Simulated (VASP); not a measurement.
## VASP 6.6.1 run: K2Te

INCAR

```
LASPH = .TRUE.
NELM = 120
NSW = 0
MAGMOM = 0.5 0.5 0.5
IBRION = -1
ISPIN = 2
ISMEAR = 0
LREAL = .FALSE.
ISIF = 2
EDIFF = 1E-7
PREC = Accurate
GGA = PS
ENCUT = 520
LCHARG = .FALSE.
LWAVE = .FALSE.
SIGMA = 0.01
NBANDS = 24
```

KPOINTS

```
KPOINTS created by Atomic Simulation Environment
0
Gamma
6 6 6
0 0 0
```

POSCAR

```
Te K
 1.0000000000000000
    -0.0000000000000000    4.0908734095071928    4.0908734095071928
     4.0908734095071928   -0.0000000000000000    4.0908734095071928
     4.0908734095071928    4.0908734095071928   -0.0000000000000000
 Te  K
   1   2
Cartesian
  0.0000000000000000  0.0000000000000000 -0.0000000000000000
  2.0454367047535964  2.0454367047535964  2.0454367047535964
  6.1363101142607892  6.1363101142607892  6.1363101142607892
```

The recommended PBE PAW datasets give the neutral cell 24 valence electrons.

Command

```
mpirun -np 1 vasp_std
```

OSZICAR

```
N       E                     dE             d eps       ncg     rms          rms(c)
DAV:   1     0.143207956983E+03    0.14321E+03   -0.96795E+03  1536   0.803E+02
DAV:   2     0.139859901049E+01   -0.14181E+03   -0.13727E+03  1784   0.241E+02
DAV:   3    -0.892498161359E+01   -0.10324E+02   -0.10273E+02  2832   0.478E+01
DAV:   4    -0.927039402575E+01   -0.34541E+00   -0.34510E+00  2240   0.816E+00
DAV:   5    -0.929047767364E+01   -0.20084E-01   -0.20083E-01  2488   0.125E+00    0.546E+00
DAV:   6    -0.884519192716E+01    0.44529E+00   -0.84590E-01  1848   0.275E+00    0.359E+00
DAV:   7    -0.875818327965E+01    0.87009E-01   -0.45018E-01  1968   0.210E+00    0.262E+00
DAV:   8    -0.877320574433E+01   -0.15022E-01   -0.56217E-02  1984   0.949E-01    0.156E+00
DAV:   9    -0.877759519433E+01   -0.43895E-02   -0.11927E-02  2144   0.408E-01    0.487E-01
DAV:  10    -0.878125499664E+01   -0.36598E-02   -0.33783E-03  1856   0.243E-01    0.186E-01
DAV:  11    -0.878209210527E+01   -0.83711E-03   -0.50520E-04  2048   0.866E-02    0.121E-01
DAV:  12    -0.878304198756E+01   -0.94988E-03   -0.55718E-04  1776   0.652E-02    0.489E-02
DAV:  13    -0.878347834561E+01   -0.43636E-03   -0.59079E-04  1888   0.614E-02    0.170E-02
DAV:  14    -0.878351419916E+01   -0.35854E-04   -0.32653E-05  2216   0.207E-02    0.881E-03
DAV:  15    -0.878353534846E+01   -0.21149E-04   -0.47394E-05  1832   0.169E-02    0.331E-03
DAV:  16    -0.878353592007E+01   -0.57161E-06   -0.10712E-06  1936   0.385E-03    0.207E-03
DAV:  17    -0.878353622810E+01   -0.30803E-06   -0.10506E-07  1656   0.152E-03    0.106E-03
DAV:  18    -0.878353645318E+01   -0.22508E-06   -0.10234E-07  1672   0.119E-03    0.399E-04
DAV:  19    -0.878353643810E+01    0.15079E-07   -0.80461E-09  1640   0.385E-04
   1 F= -.87835364E+01 E0= -.87835364E+01  d E =-.781467E-32  mag=    -0.0000
```

It converged. Results: pressure -0.4 GPa; magnetic moment of the cell 0.00 μB.

On sound settings PBEsol gives a gap of 2.09 eV on its mesh and a pressure of -0.4 GPa for the intended cell.

The run took about 3.1 min on one core of a shared host (Intel Xeon Platinum 8488C) and held 0.43 GiB at most.
